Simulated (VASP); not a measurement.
A convergence study with VASP on LiH (space group no. 225 when undisturbed): a few settings are varied, all else stays as given below, so the limit is that of these other settings. One atom is moved off its site, so that forces are finite.

```
CELL_PARAMETERS angstrom
      0.00000     2.05020     2.05020
      2.05020     0.00000     2.05020
      2.05020     2.05020     0.00000
ATOMIC_POSITIONS crystal
  Li 0.01219 0.01219 0.98781
  H  0.50000 0.50000 0.50000
```

All values below come from PBE GGA, VASP's PBE PAW potentials (set 64) (plane waves; VASP 6.6.1). The last row used: 400 eV cut-off, 10×10×10 Γ-centred mesh, Fermi-Dirac smearing of 0.020 eV, potentials Li_sv H.

E is the energy extrapolated to zero smearing, the mean of the free energy and the energy without the entropy term. Pressures include the Pulay stress of the 400 eV cut-off. Gaps are read on the run's mesh, which can miss a band edge.

```csv
setting,E (eV/atom),pressure (GPa),gap on the mesh (eV),irreducible k-points
SIGMA = 1.0,___,___,___,102
SIGMA = 0.5,-3.0696,-5.46,2.995,102
SIGMA = 0.2,___,-5.52,2.990,102
SIGMA = 0.1,-3.0741,-5.52,2.990,102
SIGMA = 0.02,-3.0741,-5.52,2.990,102
```

**Question.** What belongs in the gaps?

**Answer.** 
- SIGMA = 0.2, E (eV/atom): -3.0740
- SIGMA = 1.0, E (eV/atom): -3.0150
- SIGMA = 1.0, pressure (GPa): -4.18
- SIGMA = 1.0, gap on the mesh (eV): 3.049

Left out are rungs that failed or repeat a setting and relaxations that didn't move; long series are thinned to 24 rows.

The structure is a typed LiH crystal (space group no. 225). The cell was not relaxed at this level, it is distorted from the ideal structure.
